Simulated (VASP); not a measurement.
Computed with RPBE GGA, VASP's PBE PAW potentials (set 64) (plane waves; VASP).

Input for VASP

**INCAR**
```
! general
SYSTEM=BN
PREC  =Accurate
ENCUT =520
LREAL =.FALSE.   ! projection in real space or not
LASPH =.TRUE.   ! aspherical one-centre terms

! electronic loop
EDIFF =1E-6
NELM  =100
ALGO  =Normal

! smearing
ISMEAR=0
SIGMA =0.05

! functional
GGA   =RP   ! RPBE

! ions
IBRION=2   ! conjugate gradients
NSW   =60
ISIF  =3   ! ions, shape and volume
EDIFFG=-0.02   ! ionic stop

! output
LWAVE =.FALSE.
LCHARG=.FALSE.
```

POSCAR:
```
BN
1
    1.2608464232    -2.1838504622    -0.0000000000
    1.2608464232     2.1838504622     0.0000000000
   -0.0000000000     0.0000000000     7.5222732533
B N
2 2
Direct
  0.3333330000   0.6666670000   0.2500000000
  0.6666670000   0.3333330000   0.7500000000
  0.6666670000   0.3333330000   0.2500000000
  0.3333330000   0.6666670000   0.7500000000
```

**KPOINTS**
```
Automatic
0
Gamma
 9 9 3
0 0 0
```

POTCAR, in this order: B N (PBE.64 set). Program: vasp_std.

The resulting files:

### OSZICAR
```
       N       E                     dE             d eps       ncg     rms          rms(c)
DAV:   1     0.661488294328E+02    0.66149E+02   -0.82058E+03   576   0.121E+03
DAV:   2    -0.325410509898E+02   -0.98690E+02   -0.91072E+02   852   0.261E+02
DAV:   3    -0.371551761528E+02   -0.46141E+01   -0.45885E+01   744   0.595E+01
DAV:   4    -0.372077242330E+02   -0.52548E-01   -0.52514E-01   716   0.687E+00
DAV:   5    -0.372086541352E+02   -0.92990E-03   -0.92975E-03   728   0.903E-01    0.112E+01
DAV:   6    -0.341143032060E+02    0.30944E+01   -0.78560E+00   672   0.230E+01    0.509E+00
DAV:   7    -0.338590742104E+02    0.25523E+00   -0.48750E-01   712   0.608E+00    0.316E+00
DAV:   8    -0.337913052192E+02    0.67769E-01   -0.31372E-01   720   0.429E+00    0.446E-01
DAV:   9    -0.337896564002E+02    0.16488E-02   -0.13192E-02   708   0.103E+00    0.180E-01
DAV:  10    -0.337924649614E+02   -0.28086E-02   -0.30746E-03   676   0.475E-01    0.479E-02
DAV:  11    -0.337928188117E+02   -0.35385E-03   -0.51520E-04   708   0.220E-01    0.331E-02
DAV:  12    -0.337928185358E+02    0.27599E-06   -0.74285E-05   684   0.802E-02    0.664E-03
DAV:  13    -0.337928195344E+02   -0.99861E-06   -0.42124E-06   712   0.185E-02
   1 F= -.33792820E+02 E0= -.33792820E+02  d E =-.337928E+02
       N       E                     dE             d eps       ncg     rms          rms(c)
DAV:   1    -0.338011073835E+02   -0.82888E-02   -0.15732E-01   652   0.379E+00    0.485E-01
DAV:   2    -0.337951382034E+02    0.59692E-02   -0.13038E-02   684   0.103E+00    0.148E-01
DAV:   3    -0.337946515390E+02    0.48666E-03   -0.17913E-03   704   0.347E-01    0.509E-02
DAV:   4    -0.337945579479E+02    0.93591E-04   -0.16933E-04   744   0.121E-01    0.225E-02
DAV:   5    -0.337945416768E+02    0.16271E-04   -0.53150E-05   696   0.576E-02    0.121E-02
DAV:   6    -0.337945413596E+02    0.31720E-06   -0.54018E-06   668   0.253E-02
   2 F= -.33794541E+02 E0= -.33794541E+02  d E =-.172183E-02
       N       E                     dE             d eps       ncg     rms          rms(c)
DAV:   1    -0.337945485432E+02   -0.68664E-05   -0.14207E-04   668   0.114E-01    0.147E-02
DAV:   2    -0.337945433628E+02    0.51804E-05   -0.11739E-05   688   0.308E-02    0.455E-03
DAV:   3    -0.337945429808E+02    0.38200E-06   -0.15593E-06   532   0.107E-02
   3 F= -.33794543E+02 E0= -.33794543E+02  d E =-.172345E-02
       N       E                     dE             d eps       ncg     rms          rms(c)
DAV:   1    -0.337975333484E+02   -0.29900E-02   -0.55131E-02   580   0.205E+00    0.193E-01
DAV:   2    -0.337962407748E+02    0.12926E-02   -0.18464E-03   632   0.395E-01    0.831E-02
DAV:   3    -0.337959281707E+02    0.31260E-03   -0.65781E-04   684   0.199E-01    0.311E-02
DAV:   4    -0.337958925921E+02    0.35579E-04   -0.88445E-05   752   0.843E-02    0.114E-02
DAV:   5    -0.337958882179E+02    0.43743E-05   -0.22151E-05   680   0.391E-02    0.676E-03
DAV:   6    -0.337958884670E+02   -0.24909E-06   -0.23900E-06   604   0.170E-02
   4 F= -.33795888E+02 E0= -.33795888E+02  d E =-.134549E-02
       N       E                     dE             d eps       ncg     rms          rms(c)
DAV:   1    -0.338144301358E+02   -0.18542E-01   -0.48973E-01   580   0.611E+00    0.576E-01
DAV:   2    -0.338028247655E+02    0.11605E-01   -0.16363E-02   616   0.118E+00    0.248E-01
DAV:   3    -0.337999916266E+02    0.28331E-02   -0.59808E-03   692   0.598E-01    0.930E-02
DAV:   4    -0.337996726199E+02    0.31901E-03   -0.80274E-04   744   0.254E-01    0.345E-02
DAV:   5    -0.337996318726E+02    0.40747E-04   -0.20677E-04   700   0.119E-01    0.204E-02
DAV:   6    -0.337996355915E+02   -0.37189E-05   -0.22723E-05   640   0.522E-02    0.192E-03
DAV:   7    -0.337996361294E+02   -0.53790E-06   -0.87805E-07   540   0.994E-03
   5 F= -.33799636E+02 E0= -.33799636E+02  d E =-.509315E-02
       N       E                     dE             d eps       ncg     rms          rms(c)
DAV:   1    -0.338640214167E+02   -0.64386E-01   -0.19061E+00   580   0.120E+01    0.114E+00
DAV:   2    -0.338185077870E+02    0.45514E-01   -0.62973E-02   612   0.231E+00    0.490E-01
DAV:   3    -0.338072545642E+02    0.11253E-01   -0.23955E-02   684   0.119E+00    0.184E-01
DAV:   4    -0.338059965947E+02    0.12580E-02   -0.32041E-03   724   0.506E-01    0.693E-02
DAV:   5    -0.338058160314E+02    0.18056E-03   -0.86163E-04   708   0.240E-01    0.405E-02
DAV:   6    -0.338058300636E+02   -0.14032E-04   -0.90589E-05   628   0.106E-01    0.376E-03
DAV:   7    -0.338058320554E+02   -0.19917E-05   -0.36138E-06   688   0.191E-02    0.366E-03
DAV:   8    -0.338058329835E+02   -0.92814E-06   -0.10328E-06   572   0.105E-02
   6 F= -.33805833E+02 E0= -.33805833E+02  d E =-.112900E-01
       N       E                     dE             d eps       ncg     rms          rms(c)
DAV:   1    -0.340372149969E+02   -0.23138E+00   -0.72270E+00   588   0.232E+01    0.220E+00
DAV:   2    -0.338628225369E+02    0.17439E+00   -0.23227E-01   608   0.446E+00    0.957E-01
DAV:   3    -0.338184713319E+02    0.44351E-01   -0.96558E-02   680   0.239E+00    0.362E-01
DAV:   4    -0.338136292481E+02    0.48421E-02   -0.12727E-02   724   0.100E+00    0.140E-01
DAV:   5    -0.338127400918E+02    0.88916E-03   -0.37383E-03   708   0.492E-01    0.793E-02
DAV:   6    -0.338127753727E+02   -0.35281E-04   -0.36022E-04   628   0.216E-01    0.752E-03
DAV:   7    -0.338127815391E+02   -0.61664E-05   -0.12976E-05   704   0.354E-02    0.791E-03
DAV:   8    -0.338127844058E+02   -0.28666E-05   -0.29943E-06   608   0.192E-02    0.324E-03
DAV:   9    -0.338127843619E+02    0.43831E-07   -0.89030E-07   488   0.799E-03
   7 F= -.33812784E+02 E0= -.33812784E+02  d E =-.182414E-01
       N       E                     dE             d eps       ncg     rms          rms(c)
DAV:   1    -0.338505948435E+02   -0.37810E-01   -0.12100E+00   588   0.956E+00    0.903E-01
DAV:   2    -0.338217063314E+02    0.28889E-01   -0.39080E-02   612   0.180E+00    0.390E-01
DAV:   3    -0.338143909431E+02    0.73154E-02   -0.15616E-02   684   0.956E-01    0.148E-01
DAV:   4    -0.338135182852E+02    0.87266E-03   -0.21209E-03   728   0.405E-01    0.562E-02
DAV:   5    -0.338133730693E+02    0.14522E-03   -0.58191E-04   704   0.195E-01    0.328E-02
DAV:   6    -0.338133680408E+02    0.50284E-05   -0.57149E-05   652   0.858E-02    0.302E-03
DAV:   7    -0.338133688310E+02   -0.79017E-06   -0.20517E-06   580   0.143E-02
   8 F= -.33813369E+02 E0= -.33813369E+02  d E =-.188259E-01
       N       E                     dE             d eps       ncg     rms          rms(c)
DAV:   1    -0.338137908841E+02   -0.42284E-03   -0.13767E-02   588   0.102E+00    0.955E-02
DAV:   2    -0.338134710264E+02    0.31986E-03   -0.43928E-04   624   0.190E-01    0.413E-02
DAV:   3    -0.338133889170E+02    0.82109E-04   -0.17262E-04   688   0.100E-01    0.157E-02
DAV:   4    -0.338133788554E+02    0.10062E-04   -0.23792E-05   736   0.427E-02    0.592E-03
DAV:   5    -0.338133773966E+02    0.14588E-05   -0.62075E-06   692   0.202E-02    0.350E-03
DAV:   6    -0.338133774290E+02   -0.32480E-07   -0.55141E-07   428   0.878E-03
   9 F= -.33813377E+02 E0= -.33813377E+02  d E =-.188344E-01
```

### OUTCAR
```
------------------------ aborting loop because EDIFF is reached ----------------------------------------
  FORCE on cell =-STRESS in cart. coord.  units (eV):
  Direction    XX          YY          ZZ          XY          YZ          ZX
  --------------------------------------------------------------------------------------
  Total        0.0737274      0.0737275      0.0052646      0.0000000     -0.0000000      0.0000000
  in kB        2.6158057      2.6158066      0.1867863      0.0000000     -0.0000000      0.0000000
  external PRESSURE =       1.8061329 kB  Pullay stress =       0.0000000 kB
  volume of cell :       45.16
      direct lattice vectors                 reciprocal lattice vectors
     1.261623064 -2.185195645  0.000000000     0.396314885 -0.228812464  0.000000000
     1.261623064  2.185195645  0.000000000     0.396314885  0.228812464  0.000000000
     0.000000000  0.000000000  8.190006612    -0.000000000  0.000000000  0.122100024
  FREE ENERGIE OF THE ION-ELECTRON SYSTEM (eV)
  ---------------------------------------------------
  free  energy   TOTEN  =       -33.8133774290 eV

  energy  without entropy=      -33.8133774290  energy(sigma->0) =      -33.81337743

 reached required accuracy - stopping structural energy minimisation
```
(Selected blocks of OUTCAR.)

**CONTCAR**
```
BN
   1.00000000000000
     1.2616230643268020   -2.1851956446964587    0.0000000000000000
     1.2616230643268020    2.1851956446964587    0.0000000000000000
     0.0000000000000000    0.0000000000000000    8.1900066121079949
  B               N
     2     2
Direct
     0.3333330000000032    0.6666669999999968    0.2500000000000000
     0.6666669999999968    0.3333330000000032    0.7500000000000000
     0.6666669999999968    0.3333330000000032    0.2500000000000000
     0.3333330000000032    0.6666669999999968    0.7500000000000000
```

OUTCAR:
```
 val. band max:        0.7945999146   @ k =   0.3333   0.3333   0.3333

 cond. band min:       5.4812031624   @ k =   0.4444   0.1111   0.0000


 Fermi energy:         1.0339318284

 k-point     1 :       0.0000    0.0000    0.0000
  band No.  band energies     occupation
      1     -16.8286      2.00000
      2     -16.7820      2.00000
      3      -4.6165      2.00000
      4      -3.9659      2.00000
      5      -0.5466      2.00000
      6      -0.5465      2.00000
      7      -0.5430      2.00000
      8      -0.5429      2.00000
      9       5.5196      0.00000
     10       9.0345      0.00000
     11      11.0228      0.00000
     12      12.2419      0.00000

 k-point     2 :       0.1111    0.0000    0.0000
  band No.  band energies     occupation
      1     -16.5949      2.00000
      2     -16.5498      2.00000
      3      -4.2990      2.00000
      4      -3.6622      2.00000
      5      -1.5048      2.00000
      6      -1.5009      2.00000
      7      -0.9774      2.00000
      8      -0.9730      2.00000
      9       5.9366      0.00000
     10       9.1709      0.00000
     11      11.2995      0.00000
     12      12.1023      0.00000

 k-point     3 :       0.2222    0.0000    0.0000
  band No.  band energies     occupation
      1     -15.9195      2.00000
      2     -15.8790      2.00000
      3      -3.6780      2.00000
      4      -3.6727      2.00000
      5      -3.3730      2.00000
      6      -2.7816      2.00000
      7      -1.8951      2.00000
      8      -1.8894      2.00000
      9       7.0388      0.00000
     10       9.1466      0.00000
     11      10.5857      0.00000
     12      11.0992      0.00000

 k-point     4 :       0.3333   -0.0000    0.0000
  band No.  band energies     occupation
      1     -14.9149      2.00000
      2     -14.8831      2.00000
      3      -6.0417      2.00000
      4      -6.0338      2.00000
      5      -2.7443      2.00000
      6      -2.7376      2.00000
...
```

Energy and stress use the plane-wave basis of the starting cell. Without a dispersion term in the relaxation, distances and binding between the weakly bound layers, chains or molecules are unreliable, and so is what depends on them.

The compound is BN in the hex structure. This run relaxes it. Symmetry was kept, so distortions that lower it aren't found. The start is the result of an earlier pass.
